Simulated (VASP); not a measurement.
All values below come from AM05 GGA, VASP's PBE PAW potentials (set 64) (plane waves; VASP).

A VASP calculation is set up with these files.

File KPOINTS:
```
k-points along high-symmetry lines
15
Line-mode
Reciprocal
  0.000000   0.000000   0.000000 ! GAMMA
  0.500000   0.000000   0.500000 ! X

  0.500000   0.000000   0.500000 ! X
  0.625000   0.250000   0.625000 ! U

  0.375000   0.375000   0.750000 ! K
  0.000000   0.000000   0.000000 ! GAMMA

  0.000000   0.000000   0.000000 ! GAMMA
  0.500000   0.500000   0.500000 ! L

  0.500000   0.500000   0.500000 ! L
  0.500000   0.250000   0.750000 ! W

  0.500000   0.250000   0.750000 ! W
  0.500000   0.000000   0.500000 ! X
```

File POSCAR:
```
Be2C
1
   -0.0000000000     2.1583065402     2.1583065402
    2.1583065402    -0.0000000000     2.1583065402
    2.1583065402     2.1583065402     0.0000000000
Be C
2 1
Direct
  0.2500000000   0.2500000000   0.2500000000
  0.7500000000   0.7500000000   0.7500000000
  1.0000000000   1.0000000000   1.0000000000
```

INCAR:
```
SYSTEM = Be2C
PREC = Accurate
ENCUT = 520
EDIFF = 1E-7
NELM = 100
ALGO = Normal
LREAL = .FALSE.
LASPH = .TRUE.
ISMEAR = 0
SIGMA = 0.05
GGA = AM
LWAVE = .FALSE.
LCHARG = .FALSE.
LORBIT = 11
ICHARG = 11
```

POTCAR, in this order: Be C (PBE.64 set). Program: vasp_std. Read from the step before: CHGCAR.

What VASP printed:

**OSZICAR**
```
       N       E                     dE             d eps       ncg     rms          rms(c)
DAV:   1     0.520611958556E+01    0.52061E+01   -0.41215E+03  1440   0.904E+02
DAV:   2    -0.157852445514E+02   -0.20991E+02   -0.20142E+02  2280   0.123E+02
DAV:   3    -0.161650326925E+02   -0.37979E+00   -0.35795E+00  1840   0.159E+01
DAV:   4    -0.161663663973E+02   -0.13337E-02   -0.13337E-02  2208   0.985E-01
DAV:   5    -0.161663681884E+02   -0.17911E-05   -0.17911E-05  1928   0.249E-02
DAV:   6    -0.161663682012E+02   -0.12751E-07   -0.12751E-07  2264   0.144E-03
   1 F= -.16166368E+02 E0= -.16166368E+02  d E =-.269126E-15
```

### OUTCAR
```
 val. band max:        7.8001694838   @ k =   0.0000   0.0000   0.0000

 cond. band min:       8.8263521234   @ k =   0.5000   0.0000   0.5000



 k-point     1 :       0.0000    0.0000    0.0000
  band No.  band energies     occupation
      1      -7.2867      2.00000
      2       7.8002      2.00000
      3       7.8002      2.00000
      4       7.8002      2.00000
      5      11.8810      0.00000
      6      11.8810      0.00000
      7      11.8810      0.00000
      8      14.6120      0.00000

 k-point     2 :       0.0357    0.0000    0.0357
  band No.  band energies     occupation
      1      -7.2593      2.00000
      2       7.6457      2.00000
      3       7.6457      2.00000
      4       7.7036      2.00000
      5      11.9009      0.00000
      6      12.0623      0.00000
      7      12.0623      0.00000
      8      14.6676      0.00000

 k-point     3 :       0.0714    0.0000    0.0714
  band No.  band energies     occupation
      1      -7.1773      2.00000
      2       7.2511      2.00000
      3       7.2511      2.00000
      4       7.4304      2.00000
      5      11.9597      0.00000
      6      12.5365      0.00000
      7      12.5365      0.00000
      8      14.7745      0.00000

 k-point     4 :       0.1071    0.0000    0.1071
  band No.  band energies     occupation
      1      -7.0414      2.00000
      2       6.7349      2.00000
      3       6.7349      2.00000
      4       7.0188      2.00000
      5      12.0552      0.00000
      6      13.1826      0.00000
      7      13.1826      0.00000
      8      14.7419      0.00000

 k-point     5 :       0.1429    0.0000    0.1429
  band No.  band energies     occupation
      1      -6.8525      2.00000
      2       6.1793      2.00000
      3       6.1793      2.00000
      4       6.5086      2.00000
      5      12.1835      0.00000
      6      13.9155      0.00000
      7      13.9155      0.00000
      8      14.3319      0.00000
...
```

The density is held fixed in this step, so its total energy and stress have no physical meaning.

The compound is Be2C in the antifluorite structure. It was relaxed first.
